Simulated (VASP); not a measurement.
# A VASP study of ZnSn (AM05): structure first, properties next, part 3 of 4

Aim: relax ZnSn, then compute properties on the relaxed cell. The cell is invented: it takes the structure of a Materials Project entry for MgZn (space group 187 there), with some of its atoms replaced by other elements, volume scaled by an estimate. It may not be a known or stable phase.

VASP 6.6.1, plane waves and PAW; the level of theory is named at each step.

Still holding for the runs below: The k-mesh is coarse for a metal.

So far. Step 5 (Bands along the symmetry lines (AM05)): There is no gap at this level. Step 6 (Total and projected DOS (AM05)): The finer mesh and the other smearing move the Fermi level by +0.10 eV from the 7×7×4 run, one measure of the sampling error in the zero of the bands above.

## Step 7: Field gradients at the nuclei (AM05)

Level of this step: AM05; plane waves and PAW (Sn_d, Zn); invented cell (VASP).

Field gradients probe how far the charge around each nucleus departs from cubic symmetry; LASPH keeps the non-spherical terms inside the spheres.

Contents of INCAR:

```
SYSTEM = ZnSn
PREC = Accurate
ENCUT = 400
EDIFF = 1E-07
NELM = 100
ISMEAR = 0
SIGMA = 0.05
LREAL = .FALSE.
ALGO = Normal
GGA = AM
LORBIT = 11
LWAVE = .FALSE.
LCHARG = .FALSE.
LEFG = .TRUE.
LASPH = .TRUE.
```

Contents of POSCAR:

```
ZnSn
1.0
    3.1962830071      0.0000000154      0.0000000000
   -1.5981409770      2.7680620121      0.0000000000
    0.0000000000      0.0000000000      4.7471165573
Sn Zn
1 1
Direct
    0.0000000000      0.0000000000      0.5000000000
    0.6666666700      0.3333333300      0.0000000000
```

Contents of KPOINTS:

```
Automatic mesh
0
Gamma
7 7 4
0 0 0
```

The projector-augmented-wave data sets are Sn_d and Zn (PBE family, release 64).

The run is started by

```
> mpirun -np 1 vasp_std
```

What it wrote:

```text
[... set-up lines as in an earlier step ...]
 entering main loop
       N       E                     dE             d eps       ncg     rms          rms(c)
[... 1 cycle as in an earlier step ...]
DAV:   2     0.425763756310E+01   -0.13397E+03   -0.13226E+03   825   0.352E+02
DAV:   3    -0.502168907007E+01   -0.92793E+01   -0.92179E+01   979   0.103E+02
DAV:   4    -0.519393978618E+01   -0.17225E+00   -0.17222E+00   920   0.145E+01
DAV:   5    -0.519907329243E+01   -0.51335E-02   -0.51332E-02  1089   0.235E+00    0.272E+00
DAV:   6    -0.504586357352E+01    0.15321E+00   -0.81392E-01   950   0.174E+01    0.209E+00
DAV:   7    -0.503552684287E+01    0.10337E-01   -0.63823E-02   949   0.407E+00    0.102E+00
DAV:   8    -0.503131657105E+01    0.42103E-02   -0.85898E-03  1060   0.130E+00    0.131E-01
DAV:   9    -0.503108756168E+01    0.22901E-03   -0.76036E-04  1145   0.462E-01    0.281E-02
DAV:  10    -0.503108352293E+01    0.40387E-05   -0.11502E-04   967   0.145E-01    0.101E-02
DAV:  11    -0.503108448753E+01   -0.96459E-06   -0.91110E-06   929   0.356E-02    0.422E-03
DAV:  12    -0.503108414822E+01    0.33931E-06   -0.14552E-06   982   0.146E-02    0.949E-04
DAV:  13    -0.503108411954E+01    0.28680E-07   -0.11604E-07   691   0.309E-03
ion   1
     0.0000000     0.0000662    -0.0000000    -0.1229195     0.0000000     0.0000321
     0.0000571     0.0000662    -0.0000000    -0.1229195     0.0000000     0.0000321
     0.0000787     0.0000662    -0.0000000    -0.1229195     0.0000000     0.0000321
     0.0001083     0.0000662    -0.0000000    -0.1229195     0.0000000     0.0000321
     0.0001492     0.0000662    -0.0000000    -0.1229195     0.0000000     0.0000321

     0.0000000     0.0011541    -0.0000000    28.9858091    -0.0000000     0.0005601
     0.0000571     0.0011540    -0.0000000    28.9802746    -0.0000000     0.0005601
     0.0000787     0.0011540    -0.0000000    28.9773214    -0.0000000     0.0005601
     0.0001083     0.0011540    -0.0000000    28.9726174    -0.0000000     0.0005601
     0.0001492     0.0011540    -0.0000000    28.9651559    -0.0000000     0.0005601

ion   2
     0.0000000     0.0000801     0.0000000    -0.8939997     0.0000000     0.0000389
     0.0000468     0.0000801     0.0000000    -0.8939997     0.0000000     0.0000389
     0.0000645     0.0000801     0.0000000    -0.8939996     0.0000000     0.0000389
     0.0000888     0.0000801     0.0000000    -0.8939996     0.0000000     0.0000389
     0.0001223     0.0000801     0.0000000    -0.8939995     0.0000000     0.0000389

     0.0000000     0.0006779     0.0000000    12.1914528     0.0000000     0.0003290
     0.0000468     0.0006779     0.0000000    12.1908810     0.0000000     0.0003290
     0.0000645     0.0006779     0.0000000    12.1905455     0.0000000     0.0003290
     0.0000888     0.0006779     0.0000000    12.1899928     0.0000000     0.0003290
     0.0001223     0.0006779     0.0000000    12.1890868     0.0000000     0.0003290

   1 F= -.50310841E+01 E0= -.50298155E+01  d E =-.253732E-02
```

Wall time 24 s (1 MPI rank of AMD EPYC 7R43, shared host); peak memory 0.12 GiB.

OUTCAR, selected parts (step 7):

```text
   NELECT =      26.0000    total number of electrons

 E-fermi :   6.2803

 k-point     1 :       0.0000    0.0000    0.0000
  band No.  band energies     occupation
    ...
      9      -0.8536      2.00000
     10      -0.7374      2.00000
     11      -0.7374      2.00000
     12       2.6300      2.00000
     13       3.4266      2.00000
     14      13.9137      0.00000
     15      13.9137      0.00000
     16      16.7993      0.00000
     17      16.8085      0.00000

  Total       -0.0047331     -0.0047331     -0.0019475     -0.0000000     -0.0000000      0.0000000
  in kB       -0.1805547     -0.1805546     -0.0742912     -0.0000000     -0.0000000      0.0000000
  external PRESSURE =      -0.1451335 kB  Pullay stress =       0.0000000 kB

 POSITION                                       TOTAL-FORCE (eV/Angst)
 -----------------------------------------------------------------------------------
      0.00000      0.00000      2.37356        -0.000000     -0.000000      0.000000
      1.59814      0.92269      0.00000         0.000000      0.000000      0.000000
 -----------------------------------------------------------------------------------
    total drift:                               -0.000005      0.000001      0.000000

  FREE ENERGIE OF THE ION-ELECTRON SYSTEM (eV)
  ---------------------------------------------------
  free  energy   TOTEN  =        -5.0310841195 eV

  energy  without entropy=       -5.0285468032  energy(sigma->0) =       -5.02981546

 Electric field gradients after diagonalization (V/A^2)
 (convention: |V_zz| > |V_xx| > |V_yy|)
----------------------------------------------------------------------
 ion       V_xx      V_yy      V_zz     asymmetry (V_yy - V_xx)/ V_zz
----------------------------------------------------------------------
   1      18.334    18.327   -36.662       0.000
   2       7.276     7.264   -14.540       0.001
----------------------------------------------------------------------

[... 9 parts as in an earlier step ...]

[... 8 further parts left out ...]
```

Numbers from this step:

| Item | Value |
| --- | --- |
| irreducible k-points | 24 |
| free energy (TOTEN) | -5.031 eV |
| Fermi energy | 6.280 eV |
| pressure | -0.01451 GPa |

Electric field gradients, by row:

| atom | Vxx (V/Å²) | Vyy (V/Å²) | Vzz (V/Å²) | asymmetry |
| --- | --- | --- | --- | --- |
| Sn1 | 18.33 | 18.33 | -36.66 | 0 |
| Zn2 | 7.276 | 7.264 | -14.54 | 0.001 |

The largest gradient, -36.66 V/Å², sits on Sn1; the stable nuclei of Sn have no quadrupole moment in their ground state, so NMR and NQR don't see it.

## Step 8: Volume scan with AM05

An equation of state needs energies on both sides of the minimum, all on one mesh and cutoff.

Contents of INCAR:

```
SYSTEM = ZnSn
PREC = Accurate
ENCUT = 400
EDIFF = 1E-06
NELM = 100
ISMEAR = 0
SIGMA = 0.05
LREAL = .FALSE.
ALGO = Normal
GGA = AM
LORBIT = 11
LWAVE = .FALSE.
LCHARG = .FALSE.
ISIF = 2
```

Contents of POSCAR:

```
ZnSn
1.0
    3.1310344333      0.0000000151      0.0000000000
   -1.5655167008      2.7115550951      0.0000000000
    0.0000000000      0.0000000000      4.6502094360
Sn Zn
1 1
Direct
    0.0000000000      0.0000000000      0.5000000000
    0.6666666700      0.3333333300      0.0000000000
```

KPOINTS is that of step 7.

The run is started by

```
> mpirun -np 1 vasp_std
```

What it wrote:

```text
[... set-up lines as in an earlier step ...]
 entering main loop
       N       E                     dE             d eps       ncg     rms          rms(c)
DAV:   1     0.137746973890E+03    0.13775E+03   -0.12303E+04   824   0.215E+03
DAV:   2     0.366565696710E+01   -0.13408E+03   -0.13267E+03   841   0.360E+02
DAV:   3    -0.501900987650E+01   -0.86847E+01   -0.86489E+01   988   0.101E+02
DAV:   4    -0.517499709657E+01   -0.15599E+00   -0.15596E+00   959   0.138E+01
DAV:   5    -0.517973487762E+01   -0.47378E-02   -0.47377E-02  1010   0.223E+00    0.310E+00
DAV:   6    -0.501188535931E+01    0.16785E+00   -0.91442E-01   948   0.191E+01    0.235E+00
DAV:   7    -0.499947504970E+01    0.12410E-01   -0.73199E-02   940   0.457E+00    0.116E+00
DAV:   8    -0.499431504676E+01    0.51600E-02   -0.97427E-03  1085   0.139E+00    0.127E-01
DAV:   9    -0.499406371202E+01    0.25133E-03   -0.85331E-04  1184   0.549E-01    0.357E-02
DAV:  10    -0.499404798299E+01    0.15729E-04   -0.15151E-04  1016   0.158E-01    0.879E-03
DAV:  11    -0.499404768941E+01    0.29357E-06   -0.98909E-06  1050   0.505E-02
   1 F= -.49940477E+01 E0= -.49929781E+01  d E =-.213921E-02
```

The job ended after 15 s (1 MPI rank; peak memory 0.1 GiB).

From OUTCAR (step 8):

```text
   ENCUT  =  400.0 eV  29.40 Ry    5.42 a.u.   5.11  5.11  7.58*2*pi/ulx,y,z

   NELECT =      26.0000    total number of electrons

 E-fermi :   6.9981

 k-point     1 :       0.0000    0.0000    0.0000
  band No.  band energies     occupation
    ...
      9      -0.3007      2.00000
     10      -0.1717      2.00000
     11      -0.1717      2.00000
     12       3.0050      2.00000
     13       4.0937      2.00000
     14      15.0374      0.00000
     15      15.0374      0.00000
     16      17.8282      0.00000
     17      17.8833      0.00000

  Total        1.0489152      1.0489150      1.1247421      0.0000002     -0.0000000      0.0000000
  in kB       42.5669130     42.5669049     45.6441112      0.0000083     -0.0000000      0.0000000
  external PRESSURE =      43.5926430 kB  Pullay stress =       0.0000000 kB

 POSITION                                       TOTAL-FORCE (eV/Angst)
 -----------------------------------------------------------------------------------
      0.00000      0.00000      2.32510        -0.000000      0.000000      0.000000
      1.56552      0.90385      0.00000         0.000000     -0.000000      0.000000
 -----------------------------------------------------------------------------------
    total drift:                               -0.000014      0.000006     -0.000000

  FREE ENERGIE OF THE ION-ELECTRON SYSTEM (eV)
  ---------------------------------------------------
  free  energy   TOTEN  =        -4.9940476894 eV

  energy  without entropy=       -4.9919084775  energy(sigma->0) =       -4.99297808

[... 4 parts as in an earlier step ...]

[... 12 further parts left out ...]
```

The scan keeps the cell's shape and the fractional positions fixed.

Numbers from this step:

| Property | Result |
| --- | --- |
| SCF cycles | 11 |
| free energy (TOTEN) | -4.994 eV |
| energy at zero smearing | -4.993 eV |
| Fermi energy | 6.998 eV |
| pressure | 4.359 GPa |

The pressure here is 4.36 GPa.

## Step 9: Volume scan with AM05 (run 2)

INCAR is that of step 8.

Contents of POSCAR:

```
ZnSn
1.0
    3.1530846980      0.0000000152      0.0000000000
   -1.5765418296      2.7306511827      0.0000000000
    0.0000000000      0.0000000000      4.6829584687
Sn Zn
1 1
Direct
    0.0000000000      0.0000000000      0.5000000000
    0.6666666700      0.3333333300      0.0000000000
```

KPOINTS is that of step 8.

The run is started by

```
> mpirun -np 1 vasp_std
```

What it wrote:

```text
[... set-up lines as in an earlier step ...]
 entering main loop
       N       E                     dE             d eps       ncg     rms          rms(c)
DAV:   1     0.137483895807E+03    0.13748E+03   -0.12240E+04   816   0.213E+03
DAV:   2     0.327237967720E+01   -0.13421E+03   -0.13277E+03   848   0.352E+02
DAV:   3    -0.503929916414E+01   -0.83117E+01   -0.82754E+01   981   0.978E+01
DAV:   4    -0.518899615387E+01   -0.14970E+00   -0.14967E+00   959   0.136E+01
DAV:   5    -0.519333192775E+01   -0.43358E-02   -0.43355E-02  1028   0.215E+00    0.297E+00
DAV:   6    -0.503083543206E+01    0.16250E+00   -0.88615E-01   961   0.185E+01    0.226E+00
DAV:   7    -0.501918577664E+01    0.11650E-01   -0.70601E-02   949   0.445E+00    0.112E+00
DAV:   8    -0.501431688871E+01    0.48689E-02   -0.92674E-03  1061   0.136E+00    0.126E-01
DAV:   9    -0.501407975145E+01    0.23714E-03   -0.80724E-04  1172   0.516E-01    0.332E-02
DAV:  10    -0.501406789542E+01    0.11856E-04   -0.14229E-04   973   0.154E-01    0.921E-03
DAV:  11    -0.501406789451E+01    0.91268E-09   -0.91281E-06  1028   0.452E-02
   1 F= -.50140679E+01 E0= -.50129149E+01  d E =-.230608E-02
```

Run time: 19 s. Hardware: 1 MPI rank; peak memory 0.11 GiB.

Parts of OUTCAR (step 9):

```text
   ENCUT  =  400.0 eV  29.40 Ry    5.42 a.u.   5.14  5.14  7.64*2*pi/ulx,y,z

   NELECT =      26.0000    total number of electrons

 E-fermi :   6.7484

 k-point     1 :       0.0000    0.0000    0.0000
  band No.  band energies     occupation
    ...
      9      -0.4908      2.00000
     10      -0.3665      2.00000
     11      -0.3665      2.00000
     12       2.8747      2.00000
     13       3.8618      2.00000
     14      14.6483      0.00000
     15      14.6483      0.00000
     16      17.5078      0.00000
     17      17.5579      0.00000

  Total        0.6665406      0.6665405      0.7163622      0.0000001     -0.0000000     -0.0000000
  in kB       26.4859165     26.4859114     28.4656463      0.0000052     -0.0000000     -0.0000000
  external PRESSURE =      27.1458247 kB  Pullay stress =       0.0000000 kB

 POSITION                                       TOTAL-FORCE (eV/Angst)
 -----------------------------------------------------------------------------------
      0.00000      0.00000      2.34148        -0.000000     -0.000000      0.000000
      1.57654      0.91022      0.00000         0.000000      0.000000      0.000000
 -----------------------------------------------------------------------------------
    total drift:                               -0.000005      0.000001      0.000000

  FREE ENERGIE OF THE ION-ELECTRON SYSTEM (eV)
  ---------------------------------------------------
  free  energy   TOTEN  =        -5.0140678945 eV

  energy  without entropy=       -5.0117618135  energy(sigma->0) =       -5.01291485

[... 3 parts as in an earlier step ...]

[... 13 further parts left out ...]
```

This step gave:

```
free energy (TOTEN)     : -5.014 eV
energy at zero smearing : -5.013 eV
Fermi energy            : 6.748 eV
pressure                : 2.715 GPa
```

The pressure falls from 4.36 to 2.71 GPa.

The run ends at a pressure of 2.71 GPa.

## Step 10: Volume scan with AM05 (run 3)

INCAR is that of step 9.

Contents of POSCAR:

```
ZnSn
1.0
    3.1748307969      0.0000000153      0.0000000000
   -1.5874148754      2.7494838549      0.0000000000
    0.0000000000      0.0000000000      4.7152557546
Sn Zn
1 1
Direct
    0.0000000000      0.0000000000      0.5000000000
    0.6666666700      0.3333333300      0.0000000000
```

KPOINTS is that of step 9.

The run is started by

```
> mpirun -np 1 vasp_std
```

What it wrote:

```text
[... set-up lines as in an earlier step ...]
 entering main loop
       N       E                     dE             d eps       ncg     rms          rms(c)
DAV:   1     0.130760098919E+03    0.13076E+03   -0.12251E+04   832   0.212E+03
DAV:   2     0.321160694873E+01   -0.12755E+03   -0.12625E+03   824   0.344E+02
DAV:   3    -0.504759058267E+01   -0.82592E+01   -0.82369E+01   996   0.983E+01
DAV:   4    -0.519528083974E+01   -0.14769E+00   -0.14765E+00   950   0.134E+01
[...]
DAV:   9    -0.502621835837E+01    0.23137E-03   -0.79713E-04  1160   0.495E-01    0.303E-02
DAV:  10    -0.502621077884E+01    0.75795E-05   -0.12990E-04   969   0.151E-01    0.959E-03
DAV:  11    -0.502621124999E+01   -0.47116E-06   -0.94741E-06   995   0.417E-02
   1 F= -.50262112E+01 E0= -.50249933E+01  d E =-.243586E-02
```

It took 19 s on 1 MPI rank; peak memory 0.11 GiB.

From OUTCAR (step 10):

```text
  Total        0.3150869      0.3150868      0.3383442      0.0000001      0.0000000      0.0000000
  in kB       12.2648971     12.2648947     13.1701967      0.0000024      0.0000000      0.0000000
  external PRESSURE =      12.5666628 kB  Pullay stress =       0.0000000 kB

 POSITION                                       TOTAL-FORCE (eV/Angst)
 -----------------------------------------------------------------------------------
      0.00000      0.00000      2.35763        -0.000000      0.000000      0.000000
      1.58742      0.91649      0.00000         0.000000      0.000000      0.000000
 -----------------------------------------------------------------------------------
    total drift:                               -0.000005      0.000001      0.000000

  FREE ENERGIE OF THE ION-ELECTRON SYSTEM (eV)
  ---------------------------------------------------
  free  energy   TOTEN  =        -5.0262112500 eV

  energy  without entropy=       -5.0237753870  energy(sigma->0) =       -5.02499332

[... 1 part as in an earlier step ...]

[... 2 further parts left out ...]
[key lines of the parts left out:]
E-fermi :   6.5094
```

The pressure falls from 2.71 to 1.26 GPa.

The run ends at a pressure of 1.26 GPa.

## Step 11: Volume scan with AM05 (run 4)

INCAR is that of step 10.

Contents of POSCAR:

```
ZnSn
1.0
    3.1962830071      0.0000000154      0.0000000000
   -1.5981409770      2.7680620121      0.0000000000
    0.0000000000      0.0000000000      4.7471165573
Sn Zn
1 1
Direct
    0.0000000000      0.0000000000      0.5000000000
    0.6666666700      0.3333333300      0.0000000000
```

KPOINTS is that of step 10.

The run is started by

```
> mpirun -np 1 vasp_std
```

What it wrote:

```text
[... set-up lines as in an earlier step ...]
 entering main loop
       N       E                     dE             d eps       ncg     rms          rms(c)
[... 11 cycles as in an earlier step ...]
   1 F= -.50310243E+01 E0= -.50297582E+01  d E =-.253213E-02
```

Elapsed: 19 s, on 1 MPI rank; peak memory 0.11 GiB.

Parts of OUTCAR (step 11):

```text
[... 6 parts as in an earlier step ...]

[... 1 further part left out ...]
[key lines of the parts left out:]
E-fermi :   6.2804
```

The pressure falls from 1.26 to -0.04 GPa.

The run ends at a pressure of -0.04 GPa.

## Step 12: Volume scan with AM05 (run 5)

INCAR is that of step 11.

Contents of POSCAR:

```
ZnSn
1.0
    3.2174510611      0.0000000155      0.0000000000
   -1.6087250005      2.7863940829      0.0000000000
    0.0000000000      0.0000000000      4.7785553315
Sn Zn
1 1
Direct
    0.0000000000      0.0000000000      0.5000000000
    0.6666666700      0.3333333300      0.0000000000
```

KPOINTS is that of step 11.

The run is started by

```
> mpirun -np 1 vasp_std
```

What it wrote:

```text
[... set-up lines as in an earlier step ...]
 entering main loop
       N       E                     dE             d eps       ncg     rms          rms(c)
DAV:   1     0.135137534123E+03    0.13514E+03   -0.12182E+04   824   0.208E+03
DAV:   2     0.371268607064E+01   -0.13142E+03   -0.13019E+03   824   0.351E+02
DAV:   3    -0.502399275360E+01   -0.87367E+01   -0.87139E+01   952   0.100E+02
DAV:   4    -0.518757617716E+01   -0.16358E+00   -0.16354E+00   994   0.140E+01
[...]
DAV:  10    -0.502935256058E+01    0.13461E-05   -0.10122E-04   998   0.138E-01    0.106E-02
DAV:  11    -0.502935380559E+01   -0.12450E-05   -0.70427E-06   912   0.293E-02    0.330E-03
DAV:  12    -0.502935354621E+01    0.25938E-06   -0.15725E-06   666   0.132E-02
   1 F= -.50293535E+01 E0= -.50280324E+01  d E =-.264220E-02
```

Run time: 21 s. Hardware: 1 MPI rank; peak memory 0.11 GiB.

Parts of OUTCAR (step 12):

```text
  Total       -0.3082896     -0.3082895     -0.3282890     -0.0000001      0.0000000      0.0000000
  in kB      -11.5297089    -11.5297068    -12.2776659     -0.0000022      0.0000000      0.0000000
  external PRESSURE =     -11.7790272 kB  Pullay stress =       0.0000000 kB

 POSITION                                       TOTAL-FORCE (eV/Angst)
 -----------------------------------------------------------------------------------
      0.00000      0.00000      2.38928        -0.000000      0.000000      0.000000
      1.60873      0.92880      0.00000         0.000000     -0.000000      0.000000
 -----------------------------------------------------------------------------------
    total drift:                               -0.000005      0.000001      0.000000

  FREE ENERGIE OF THE ION-ELECTRON SYSTEM (eV)
  ---------------------------------------------------
  free  energy   TOTEN  =        -5.0293535462 eV

  energy  without entropy=       -5.0267113470  energy(sigma->0) =       -5.02803245

[... 1 part as in an earlier step ...]

[... 2 further parts left out ...]
[key lines of the parts left out:]
E-fermi :   6.0609
```

The pressure falls from -0.04 to -1.18 GPa.

The run ends at a pressure of -1.18 GPa.

(Continued in part 4 of 4.)

[Lines on the potential files, build, host, timing and source positions are cut from VASP's logs without a mark.]

[Logs are printed without paths, hosts, clocks, repeated set-up lines and the standing remarks that a program may print on its own settings, such as how far it seeks lower states.]

[Hosts, paths, dates, database ids (printed as entryN), source tags and the programs' standing remarks are cut or masked in the printed files.]

[A measured line is paired with the nearest computed mode of its activity, which favours agreement.]

[In band tables of VASP the shares of atoms and orbitals are scaled to a sum of 1 inside the atoms' spheres.]
